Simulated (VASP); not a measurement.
# A VASP study of H2CO (PBEsol): structure first, properties next, part 2 of 8

What structure does H2CO take at this level, and what are its properties? The start is a computed cell from the Materials Project.

VASP 6.6.1; PBEsol; plane waves and PAW (H, C, O).

Still holding for the runs below: The bonds form molecules, held to each other by dispersion, which PBEsol lacks, so the spacing between them is unreliable.

So far: The starting structure; Relaxing cell and atoms (PBEsol).

## (2) Relaxing cell and atoms (PBEsol) (continued)

Step by step (22 of 45):

| step | energy less that of the first step (eV) | largest force (eV/Å) | pressure (GPa) | volume (Å³) |
| --- | --- | --- | --- | --- |
| 1 | 0.0000 | 0.5183 | -1.26 | 219.72 |
| 3 | -0.0247 | 0.0863 | -0.55 | 218.97 |
| 5 | -0.0270 | 0.0719 | -0.12 | 218.39 |
| 7 | -0.0288 | 0.1179 | -0.09 | 217.74 |
| 9 | -0.0324 | 0.0517 | -0.31 | 216.56 |
| 11 | -0.0327 | 0.0751 | -0.37 | 216.14 |
| 14 | -0.0378 | 0.1229 | 0.06 | 211.14 |
| 16 | -0.0409 | 0.0721 | -0.03 | 211.77 |
| 18 | -0.0422 | 0.1731 | 0.03 | 210.55 |
| 20 | -0.0457 | 0.0928 | -0.01 | 209.32 |
| 22 | -0.0469 | 0.0669 | -0.04 | 207.99 |
| 24 | -0.0473 | 0.0268 | -0.06 | 207.79 |
| 26 | -0.0477 | 0.0233 | -0.08 | 207.57 |
| 28 | -0.0480 | 0.0607 | -0.13 | 207.19 |
| 30 | -0.0486 | 0.0578 | -0.07 | 206.80 |
| 32 | -0.0492 | 0.1131 | 0.15 | 205.22 |
| 35 | -0.0506 | 0.0478 | 0.14 | 204.98 |
| 37 | -0.0509 | 0.0638 | 0.19 | 204.43 |
| 39 | -0.0514 | 0.0305 | 0.06 | 204.15 |
| 41 | -0.0515 | 0.0160 | -0.01 | 204.10 |
| 43 | -0.0516 | 0.0122 | -0.04 | 204.05 |
| 45 | -0.0517 | 0.0084 | -0.01 | 203.93 |

| conventional cell, symmetrised | before | after | change |
| --- | --- | --- | --- |
| a (Å) | 9.518 | 9.335 | -1.9 % |
| b (Å) | 9.518 | 9.335 | -1.9 % |
| c (Å) | 8.403 | 8.107 | -3.5 % |
| volume (Å³/atom) | 9.16 | 8.50 | -7.2 % |

The atoms that moved most (Å, as changes of fractional coordinates times the final cell):

| atom | dx | dy | dz | length |
| --- | --- | --- | --- | --- |
| H4 | 0.043 | 0.012 | -0.011 | 0.046 |
| H3 | -0.043 | 0.012 | -0.011 | 0.046 |
| H6 | -0.032 | 0.031 | -0.011 | 0.046 |
| H1 | 0.032 | 0.031 | -0.011 | 0.046 |
| H5 | -0.011 | -0.043 | -0.011 | 0.046 |
| H2 | 0.011 | -0.043 | -0.011 | 0.046 |
| H7 | 0.004 | -0.001 | 0.040 | 0.040 |
| H9 | -0.004 | -0.001 | 0.040 | 0.040 |

Final coordinates:

```
H C O
1.0
     4.66728    2.69466    2.70242
    -4.66728    2.69466    2.70242
     0.00000   -5.38931    2.70242
H C O
12 6 6
Direct
  0.73820 0.44663 0.23686
  0.44663 0.23686 0.73820
  0.23686 0.73820 0.44663
  0.23820 0.73686 0.94663
  0.73686 0.94663 0.23820
  0.94663 0.23820 0.73686
  0.81145 0.64687 0.52751
  0.64687 0.52751 0.81145
  0.14687 0.31145 0.02751
  0.31145 0.02751 0.14687
  0.02751 0.14687 0.31145
  0.52751 0.81145 0.64687
  0.00912 0.17420 0.89041
  0.50912 0.39041 0.67420
  0.39041 0.67420 0.50912
  0.17420 0.89041 0.00912
  0.89041 0.00912 0.17420
  0.67420 0.50912 0.39041
  0.48220 0.60238 0.31518
  0.60238 0.31518 0.48220
  0.31518 0.48220 0.60238
  0.98220 0.81518 0.10238
  0.81518 0.10238 0.98220
  0.10238 0.98220 0.81518
```

Numbers from this step:

* electrons: 72
* bands: 60
* irreducible k-points: 13
* symmetry operations: 6
* free energy (TOTEN): -140.4314 eV
* Fermi energy: -0.5568 eV
* pressure: -0.008664 GPa
* metallic: no
* valence top at k: 0, 0, 0
* conduction bottom at k: 0.5, 0.25, 0.25
* least direct gap at k: 0.5, 0.25, 0.25
* SCF cycles over all ionic steps: 276
* gap on the k-mesh: 6.079 eV
* least direct gap on the k-mesh: 6.103 eV

It ends with a largest force of 0.008 eV/Å and a pressure of -0.01 GPa.

## (3) Second relaxation

A relaxation keeps the plane waves of the cell it began with, so it is repeated from the new cell, on a basis made for it.

INCAR reads:

```
SYSTEM = H2CO
PREC = Accurate
ENCUT = 520
EDIFF = 1E-06
NELM = 100
ISMEAR = 0
SIGMA = 0.05
LREAL = Auto
ALGO = Fast
GGA = PS
NBANDS = 60
LORBIT = 11
LWAVE = .FALSE.
LCHARG = .FALSE.
KPAR = 8
IBRION = 2
NSW = 60
ISIF = 3
EDIFFG = -0.01
```

POSCAR reads:

```
H2CO
1.0
    4.6672824672      2.6946567889      2.7024169027
   -4.6672824672      2.6946567889      2.7024169027
    0.0000000000     -5.3893135778      2.7024169027
H C O
12 6 6
Direct
    0.7381962262      0.4466305313      0.2368557559
    0.4466305313      0.2368557559      0.7381962262
    0.2368557559      0.7381962262      0.4466305313
    0.2381962262      0.7368557559      0.9466305313
    0.7368557559      0.9466305313      0.2381962262
    0.9466305313      0.2381962262      0.7368557559
    0.8114526817      0.6468711403      0.5275113833
    0.6468711403      0.5275113833      0.8114526817
    0.1468711403      0.3114526817      0.0275113833
    0.3114526817      0.0275113833      0.1468711403
    0.0275113833      0.1468711403      0.3114526817
    0.5275113833      0.8114526817      0.6468711403
    0.0091184385      0.1741950921      0.8904130547
    0.5091184385      0.3904130547      0.6741950921
    0.3904130547      0.6741950921      0.5091184385
    0.1741950921      0.8904130547      0.0091184385
    0.8904130547      0.0091184385      0.1741950921
    0.6741950921      0.5091184385      0.3904130547
    0.4822027244      0.6023781153      0.3151758562
    0.6023781153      0.3151758562      0.4822027244
    0.3151758562      0.4822027244      0.6023781153
    0.9822027244      0.8151758562      0.1023781153
    0.8151758562      0.1023781153      0.9822027244
    0.1023781153      0.9822027244      0.8151758562
```

KPOINTS reads:

```
Automatic mesh
0
Gamma
4 4 4
0 0 0
```

Potentials, in the order of the species: H, C and O (PBE family, release 64).

Command:

```sh
$ mpirun -np 8 vasp_std
```

Log:

```text
[banner, memory and clock lines left out]
running    8 mpi-ranks, on    1 nodes
 distrk:  each k-point on    1 cores,    8 groups
 distr:  one band on    1 cores,    1 groups

 POSCAR found type information on POSCAR H C O
 POSCAR found :  3 types and      24 ions
 [... a notice as in an earlier step ...]

 [... a notice as in an earlier step ...]

 LDA part: xc-table for (Slater+PW92), standard interpolation
 POSCAR, INCAR and KPOINTS ok, starting setup
 FFT: planning ... GRIDC
 FFT: planning ... GRID_SOFT
 FFT: planning ... GRID
 WAVECAR not read
 entering main loop
       N       E                     dE             d eps       ncg     rms          rms(c)
DAV:   1     0.333676380692E+03    0.33368E+03   -0.35282E+04  1568   0.109E+03
DAV:   2    -0.116954322893E+03   -0.45063E+03   -0.43440E+03  1992   0.254E+02
DAV:   3    -0.147459455877E+03   -0.30505E+02   -0.30255E+02  1952   0.660E+01
DAV:   4    -0.147863205484E+03   -0.40375E+00   -0.40272E+00  2104   0.827E+00
DAV:   5    -0.147868769722E+03   -0.55642E-02   -0.55592E-02  1956   0.926E-01    0.189E+01
RMM:   6    -0.141710504697E+03    0.61583E+01   -0.74627E+00  1560   0.942E+00    0.973E+00
RMM:   7    -0.140446903194E+03    0.12636E+01   -0.30649E+00  1560   0.591E+00    0.357E+00
RMM:   8    -0.140394736703E+03    0.52166E-01   -0.21426E-01  1560   0.186E+00    0.966E-01
RMM:   9    -0.140401244596E+03   -0.65079E-02   -0.36826E-02  1560   0.743E-01    0.245E-01
RMM:  10    -0.140403884510E+03   -0.26399E-02   -0.74824E-03  1560   0.345E-01    0.107E-01
RMM:  11    -0.140403751961E+03    0.13255E-03   -0.13281E-03  1561   0.135E-01    0.430E-02
RMM:  12    -0.140403859633E+03   -0.10767E-03   -0.68882E-04  1560   0.912E-02    0.369E-02
RMM:  13    -0.140403842138E+03    0.17495E-04   -0.12806E-04  1560   0.416E-02    0.754E-03
RMM:  14    -0.140403846400E+03   -0.42618E-05   -0.29194E-05  1582   0.184E-02    0.910E-03
RMM:  15    -0.140403845625E+03    0.77565E-06   -0.95180E-06  1449   0.991E-03
   1 F= -.14040385E+03 E0= -.14040385E+03  d E =-.140404E+03
 curvature:   0.00 expect dE= 0.000E+00 dE for cont linesearch  0.000E+00
 trial: gam= 0.00000 g(F)=  0.485E-04 g(S)=  0.164E-06 ort = 0.000E+00 (trialstep = 0.100E+01)
 search vector abs. value=  0.487E-04
 reached required accuracy - stopping structural energy minimisation
```

It took 43 s on 8 MPI ranks of Intel Xeon Platinum 8259CL at 2.50GHz (Skylake/Cascade Lake), shared host; peak memory 3 GiB; 5.5 min of CPU time.

OUTCAR, selected parts (step 3):

```text
  LATTYP: Found a trigonal (rhomboedric) cell.
 ALAT       =     6.0289101797
 COS(alpha) =    -0.1986172933

 Found     13 irreducible k-points:

   ENCUT  =  520.0 eV  38.22 Ry    6.18 a.u.  11.21 11.21 11.21*2*pi/ulx,y,z

   NELECT =      72.0000    total number of electrons

 E-fermi :  -0.5355

 k-point     1 :       0.0000    0.0000    0.0000
  band No.  band energies     occupation
    ...
     32      -1.9469      2.00000
     33      -1.9469      2.00000
     34      -1.6165      2.00000
     35      -1.6165      2.00000
     36      -0.7727      2.00000
     37       5.5405      0.00000
     38       5.8948      0.00000
     39       5.8948      0.00000
     40       6.3030      0.00000
     41       6.3030      0.00000
    ...

 k-point     2 :       0.2500   -0.0000    0.0000
  band No.  band energies     occupation
    ...
     32      -1.9201      2.00000
     33      -1.9032      2.00000
     34      -1.6811      2.00000
     35      -1.6561      2.00000
     36      -1.0103      2.00000
     37       5.5295      0.00000
     38       5.8341      0.00000
     39       5.8526      0.00000
     40       5.9658      0.00000
     41       6.7016      0.00000
    ...

  Total        0.0042838      0.0042838      0.0067021      0.0000000      0.0000000     -0.0000000
  in kB        0.0336562      0.0336562      0.0526564      0.0000000      0.0000000     -0.0000000
  external PRESSURE =       0.0399896 kB  Pullay stress =       0.0000000 kB

 POSITION                                       TOTAL-FORCE (eV/Angst)
 -----------------------------------------------------------------------------------
      1.36082      1.91621      3.84198         0.004224     -0.002614      0.002355
      0.97908     -2.13661      3.84198        -0.004376     -0.002351      0.002355
     -2.33990      0.22040      3.84198         0.000152      0.004966      0.002355
     -2.32738     -2.47426      5.19319        -0.000152      0.004966      0.002355
     -0.97908      3.25270      5.19319         0.004376     -0.002351      0.002355
      3.30646     -0.77845      5.19319        -0.004224     -0.002614      0.002355
      0.76815      1.08676      5.36655         0.004014     -0.003424      0.000930
      0.55709     -1.20862      5.36655        -0.004972     -0.001765      0.000930
     -0.76815      1.08676      1.31293        -0.004014     -0.003424      0.000930
      1.32523      0.12186      1.31293        -0.000958      0.005189      0.000930
     -0.55709     -1.20862      1.31293         0.004972     -0.001765      0.000930
     -1.32523      0.12186      5.36655         0.000958      0.005189      0.000930
     -0.77046     -4.30475      2.90166        -0.005974      0.001832     -0.001392
      0.55403     -1.20952      4.25287        -0.001401     -0.006090     -0.001392
     -1.32449      0.12495      4.25287        -0.004574      0.004258     -0.001392
     -3.34279      2.81961      2.90166         0.004574      0.004258     -0.001392
      4.11325      1.48514      2.90166         0.001401     -0.006090     -0.001392
      0.77046      1.08457      4.25287         0.005974      0.001832     -0.001392
     -0.56089      1.22399      3.78273        -0.007718     -0.002112     -0.001892
      1.34045     -0.12625      3.78273         0.002030      0.007740     -0.001892
     -0.77956     -1.09774      3.78273         0.005688     -0.005628     -0.001892
      0.77956      4.29157      5.13393        -0.005688     -0.005628     -0.001892
      3.32683     -2.82091      5.13393        -0.002030      0.007740     -0.001892
     -4.10639     -1.47067      5.13393         0.007718     -0.002112     -0.001892
 -----------------------------------------------------------------------------------
    total drift:                               -0.000000      0.000001     -0.000314

  FREE ENERGIE OF THE ION-ELECTRON SYSTEM (eV)
  ---------------------------------------------------
  free  energy   TOTEN  =      -140.4038456245 eV

  energy  without entropy=     -140.4038456245  energy(sigma->0) =     -140.40384562

 total charge
# of ion       s       p       d       tot
------------------------------------------
    1        0.641   0.045   0.000   0.686
    2        0.641   0.045   0.000   0.686
    3        0.641   0.045   0.000   0.686
    4        0.641   0.045   0.000   0.686
    5        0.641   0.045   0.000   0.686
    6        0.641   0.045   0.000   0.686
    7        0.634   0.043   0.000   0.677
    8        0.634   0.043   0.000   0.677
    9        0.634   0.043   0.000   0.677
   10        0.634   0.043   0.000   0.677
   11        0.634   0.043   0.000   0.677
   12        0.634   0.043   0.000   0.677
   13        0.832   1.677   0.000   2.509
   14        0.832   1.677   0.000   2.509
   15        0.832   1.677   0.000   2.509
   16        0.832   1.677   0.000   2.509
   17        0.832   1.677   0.000   2.509
   18        0.832   1.677   0.000   2.509
   19        1.559   3.559   0.000   5.118
   20        1.559   3.559   0.000   5.118
   21        1.559   3.559   0.000   5.118
   22        1.559   3.559   0.000   5.118
   23        1.559   3.559   0.000   5.118
   24        1.559   3.559   0.000   5.118
--------------------------------------------------
tot         21.994  31.945   0.000  53.939

[... 7 parts as in an earlier step ...]

[... 6 further parts left out ...]
```

CONTCAR:

```
H2CO
   1.00000000000000
     4.6672824671999997    2.6946567889000002    2.7024169027000000
    -4.6672824671999997    2.6946567889000002    2.7024169027000000
     0.0000000000000000   -5.3893135778000003    2.7024169027000000
  H               C               O
    12     6     6
Direct
     0.7381962262000030    0.4466305313000021    0.2368557559000024
     0.4466305313000021    0.2368557559000024    0.7381962262000030
     0.2368557559000024    0.7381962262000030    0.4466305313000021
     0.2381962262000030    0.7368557559000024    0.9466305313000021
     0.7368557559000024    0.9466305313000021    0.2381962262000030
     0.9466305313000021    0.2381962262000030    0.7368557559000024
     0.8114526816999970    0.6468711403000000    0.5275113833000020
     0.6468711403000000    0.5275113833000020    0.8114526816999970
     0.1468711403000000    0.3114526816999970    0.0275113833000020
     0.3114526816999970    0.0275113833000020    0.1468711403000000
     0.0275113833000020    0.1468711403000000    0.3114526816999970
     0.5275113833000020    0.8114526816999970    0.6468711403000000
     0.0091184385000034    0.1741950920999997    0.8904130546999980
     0.5091184385000034    0.3904130546999980    0.6741950920999997
     0.3904130546999980    0.6741950920999997    0.5091184385000034
     0.1741950920999997    0.8904130546999980    0.0091184385000034
     0.8904130546999980    0.0091184385000034    0.1741950920999997
     0.6741950920999997    0.5091184385000034    0.3904130546999980
     0.4822027243999969    0.6023781152999987    0.3151758561999998
     0.6023781152999987    0.3151758561999998    0.4822027243999969
     0.3151758561999998    0.4822027243999969    0.6023781152999987
     0.9822027243999969    0.8151758561999998    0.1023781152999987
     0.8151758561999998    0.1023781152999987    0.9822027243999969
     0.1023781152999987    0.9822027243999969    0.8151758561999998
```

Little changed from the start: no atom moved by 0.005 Å and no cell edge by 0.1 %.

This step gave:

- free energy (TOTEN): -140.4038 eV
- Fermi energy: -0.5355 eV
- pressure: 0.003999 GPa
- SCF cycles over all ionic steps: 15

It ends with a largest force of 0.008 eV/Å and a pressure of 0.00 GPa. The volume moved by under 0.01 %: the run met its threshold at the first step.

(Continued in part 3 of 8.)

[Lines on the potential files, build, host, timing and source positions are cut from VASP's logs without a mark.]

[Logs are printed without paths, hosts, clocks, repeated set-up lines and the standing remarks that a program may print on its own settings, such as how far it seeks lower states.]

[Hosts, paths, dates, database ids (printed as entryN), source tags and the programs' standing remarks are cut or masked in the printed files.]

[A measured line is paired with the nearest computed mode of its activity, which favours agreement.]

[In band tables of VASP the shares of atoms and orbitals are scaled to a sum of 1 inside the atoms' spheres.]
